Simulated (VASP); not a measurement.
```
CELL_PARAMETERS angstrom
      1.82500    -3.16099     0.00000
      1.82500     3.16099     0.00000
      0.00000     0.00000     5.73000
ATOMIC_POSITIONS crystal
  Y  0.33333 0.66667 0.25000
  Y  0.66667 0.33333 0.75000
```

The base run (VASP): PBE GGA, plane waves, VASP's PBE PAW potentials (set 64). Settings: 400 eV cut-off, 10×10×6 Γ-centred mesh, first-order Methfessel-Paxton smearing of 0.10 eV, potentials Y_sv.

The k-mesh is varied; ΔE counts from the base run, which is not itself a converged reference: shifting its 10×10×6 mesh off Γ moves the energy by 5.4 meV/atom. The small ΔE of the coarse 4×4×2 mesh is thus a chance cancellation, not convergence. Monkhorst-Pack meshes with even divisions miss Γ and break the symmetry of a hexagonal lattice, so Γ-centred meshes are the usual choice here. The base run took about 20 core-seconds. Costs are core time on shared hosts, one run each; read them as rough ratios.

Pressures at a finite cut-off, here 400 eV, hold a Pulay part, which wasn't tested here.

```json
[
 {"setting": "KPOINTS 4×4×2 Monkhorst-Pack mesh", "cost over the base run": "about 1/3", "electronic steps": "13", "ΔE (meV/atom)": "-2.4", "pressure (GPa)": "-0.58"},
 {"setting": "KPOINTS 6×6×4 Monkhorst-Pack mesh", "cost over the base run": "within a factor of 2", "electronic steps": "14", "ΔE (meV/atom)": "10.2", "pressure (GPa)": "-0.45"},
 {"setting": "KPOINTS 9×9×5 Monkhorst-Pack mesh", "cost over the base run": "within a factor of 2", "electronic steps": "14", "ΔE (meV/atom)": "3.9", "pressure (GPa)": "-0.37"},
 {"setting": "base run", "cost over the base run": "reference", "electronic steps": "14", "ΔE (meV/atom)": "0.0", "pressure (GPa)": "-0.44"},
 {"setting": "KPOINTS 10×10×6 Monkhorst-Pack mesh", "cost over the base run": "within a factor of 2", "electronic steps": "14", "ΔE (meV/atom)": "5.4", "pressure (GPa)": "-0.30"}
]
```

Left out are runs that failed, have no time on record or changed the cell.

The compound is Y in the hcp structure. The cell was not relaxed at this level.
